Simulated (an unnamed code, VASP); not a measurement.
# AlHNF (H-AlN-F chair bilayer, AB) in two plane-wave programs, part 2 of 2

Wanted: the spread between two codes on one cell, functional and k mesh.  The cell is taken from a series of runs on this material, whose earlier steps may have relaxed or scaled it; both programs get it as it stands.

VASP 6.6.1 and the unnamed code.

So far: Starting point; the unnamed code: relaxation, PBE with D4; VASP: single point, PBE with D4.

### Step 3. VASP: single point, PBE with D4 (continued)

Level of this step: PBE with D4; plane waves and PAW (F, N, Al, H) (VASP).

Numbers of over 12 decimals in the logs are rounded to 6 here.

Parts of OUTCAR (step 3):

```text
ion  position               nearest neighbor table
   1  0.667  0.333  0.211-   3 1.28
   2  0.000  0.000  0.351-   4 1.28
   3  0.667  0.333  0.242-   1 1.28   5 1.94   5 1.94   5 1.94
   4  0.000  0.000  0.381-   2 1.28   6 1.94   6 1.94   6 1.94
   5  0.333  0.667  0.257-   7 1.52   3 1.94   3 1.94   3 1.94
   6  0.667  0.333  0.396-   8 1.52   4 1.94   4 1.94   4 1.94
   7  0.333  0.667  0.292-   5 1.52
   8  0.667  0.333  0.432-   6 1.52

  LATTYP: Found a hexagonal cell.
 ALAT       =     3.1680000000
 C/A-ratio  =    13.4343434343

 Subroutine GETGRP returns: Found  6 space group operations
 (whereof  6 operations were pure point group operations)

The static configuration has the point symmetry C_3v.

 Found     19 irreducible k-points:

   k-points           NKPTS =     19   k-points in BZ     NKDIM =     19   number of bands    NBANDS=     24

   dimension x,y,z NGX =    24 NGY =   24 NGZ =  320
   dimension x,y,z NGXF=    48 NGYF=   48 NGZF=  640

   ENCUT  =  520.0 eV  38.22 Ry    6.18 a.u.   5.89  5.89 79.13*2*pi/ulx,y,z

   NELECT =      32.0000    total number of electrons

 k-points in reciprocal lattice and weights: Automatic mesh
   0.00000000  0.00000000  0.00000000       0.007
   0.08333333  0.00000000  0.00000000       0.042
   0.16666667  0.00000000  0.00000000       0.042
   0.25000000 -0.00000000  0.00000000       0.042
   0.33333333 -0.00000000  0.00000000       0.042
   0.41666667 -0.00000000  0.00000000       0.042
   0.50000000 -0.00000000  0.00000000       0.021
   0.08333333  0.08333333  0.00000000       0.042
   0.16666667  0.08333333  0.00000000       0.083
[...]
0.33333333  0.25000000  0.00000000       0.083
   0.33333333  0.33333333  0.00000000       0.014

 dipolmoment           0.000000      0.000000      0.118582 electrons x Angstroem

 average (electrostatic) potential at core
       1 -86.4654       2 -85.2511       3 -74.5797       4 -73.3633       5 -83.8817
       6 -82.6669       7 -39.0053       8 -37.7843

 E-fermi :  -3.2770

 k-point     1 :       0.0000    0.0000    0.0000
  band No.  band energies     occupation
    ...
     12      -6.8670      2.00000
     13      -5.7959      2.00000
     14      -5.7959      2.00000
     15      -4.5813      2.00000
     16      -4.5813      2.00000
     17      -2.0861      0.00000
     18      -0.8783      0.00000
     19       0.4084      0.00000
     20       0.9480      0.00000
     21       1.1766      0.00000
    ...

 k-point     2 :       0.0833    0.0000    0.0000
  band No.  band energies     occupation
    ...
     12      -6.8234      2.00000
     13      -5.9980      2.00000
     14      -5.8381      2.00000
     15      -4.7839      2.00000
     16      -4.6235      2.00000
     17      -1.8226      0.00000
     18      -0.6178      0.00000
     19       0.5748      0.00000
     20       1.0757      0.00000
     21       1.2992      0.00000
    ...

 k-point     3 :       0.1667    0.0000    0.0000
  band No.  band energies     occupation
    ...
     12      -6.7489      2.00000
     13      -6.4014      2.00000
     14      -5.9483      2.00000
     15      -5.1915      2.00000
     16      -4.7339      2.00000
     17      -1.2071      0.00000
     18      -0.0122      0.00000
     19       0.9441      0.00000
     20       1.4076      0.00000
     21       1.6601      0.00000
    ...

  DFT-D4 for vdW energy calculation

  Edisp (eV):   -0.80039

  Total      -0.26992    -0.26992    27.65358    -0.00000    -0.00000     0.00000
  in kB      -1.16909    -1.16909   119.77314    -0.00000    -0.00000     0.00000
  external pressure =       39.14 kB  Pullay stress =        0.00 kB

  energy-cutoff  :      520.00
  volume of cell :      369.92
      direct lattice vectors                 reciprocal lattice vectors
     3.168000000  0.000000000  0.000000000     0.315656566  0.182244435  0.000000000
    -1.584000000  2.743568000  0.000000000     0.000000000  0.364488870  0.000000000
     0.000000000  0.000000000 42.560000000     0.000000000  0.000000000  0.023496241

 POSITION                                       TOTAL-FORCE (eV/Angst)
 -----------------------------------------------------------------------------------
      1.58400      0.91452      9.00000        -0.000000      0.000000     -9.230547
      0.00000      0.00000     14.94000         0.000000     -0.000000     -9.228691
      1.58400      0.91452     10.28000         0.000000     -0.000000      7.947267
      0.00000      0.00000     16.22000         0.000000     -0.000000      7.940731
     -0.00000      1.82905     10.92000        -0.000000     -0.000000      0.425749
      1.58400      0.91452     16.86000         0.000000     -0.000000      0.385981
     -0.00000      1.82905     12.44000         0.000000     -0.000000      0.878249
      1.58400      0.91452     18.38000         0.000000     -0.000000      0.881261
 -----------------------------------------------------------------------------------
    total drift:                                0.000000     -0.000923      0.000432

  FREE ENERGIE OF THE ION-ELECTRON SYSTEM (eV)
  ---------------------------------------------------
  free  energy   TOTEN  =       -37.1591875406 eV

  energy  without entropy=      -37.1591875405  energy(sigma->0) =      -37.15918754

 vacuum level on the upper side and lower side of the slab         3.362         0.893

 total charge
# of ion       s       p       d       tot
------------------------------------------
    1        1.752   4.403   0.000   6.154
    2        1.752   4.402   0.000   6.155
    3        1.231   2.617   0.000   3.848
    4        1.231   2.618   0.000   3.848
    5        0.402   0.450   0.000   0.852
    6        0.401   0.450   0.000   0.852
    7        0.573   0.009   0.000   0.582
    8        0.573   0.009   0.000   0.581
--------------------------------------------------
tot          7.914  14.958   0.000  22.872

[... 3 further parts left out ...]
```

The gap is read on the k-mesh alone, so it is an upper bound where the band edges lie off the mesh.

### Step 4. Comparison

Known differences besides the PAW data sets themselves: the unnamed code cuts the interaction across the vacuum, VASP repeats the sheet with a dipole correction; the cutoff is 420 eV in the unnamed code and 520 eV in VASP. Total energies have different zeros and are not compared.

Forces (eV/Å; atoms numbered as in POSCAR):

| atom | unnamed code x, y, z | VASP x, y, z |
| --- | --- | --- |
| F1 | 0.000, 0.000, -8.630 | 0.000, 0.000, -9.231 |
| F2 | 0.000, 0.000, -8.627 | 0.000, 0.000, -9.229 |
| N3 | 0.000, 0.000, 7.344 | 0.000, 0.000, 7.947 |
| N4 | 0.000, 0.000, 7.336 | 0.000, 0.000, 7.941 |
| Al5 | 0.000, 0.000, 0.431 | 0.000, 0.000, 0.426 |
| Al6 | 0.000, 0.000, 0.389 | 0.000, 0.000, 0.386 |
| H7 | 0.000, 0.000, 0.877 | 0.000, 0.000, 0.878 |
| H8 | 0.000, 0.000, 0.879 | 0.000, 0.000, 0.881 |

The forces differ by 246 meV/Å r.m.s., which is 7.0 % of the r.m.s. force of 3.53 eV/Å (both taken over all components).

### Step 5. Summary of results

| Item | Value |
| --- | --- |
| r.m.s. force difference (single point, PBE with D4) | 7.0 % of the r.m.s. force |

What this shows: The r.m.s. force difference is 7.0 % of the r.m.s. force (single point, PBE with D4), beyond the 3 % picked in this series as the mark of a large difference. No further run finished for the single point, PBE with D4 pair, so its cause stays open. 1 further run on this material is not shown. How closely two codes agree says nothing of how well the functional describes the real material.

[Lines on the potential files, build, host, timing and source positions are cut from VASP's logs without a mark.]

[Logs are printed without paths, hosts, clocks, repeated set-up lines and the standing remarks that a program may print on its own settings, such as how far it seeks lower states.]

[Hosts, paths, dates, database ids (printed as entryN), source tags and the programs' standing remarks are cut or masked in the printed files.]
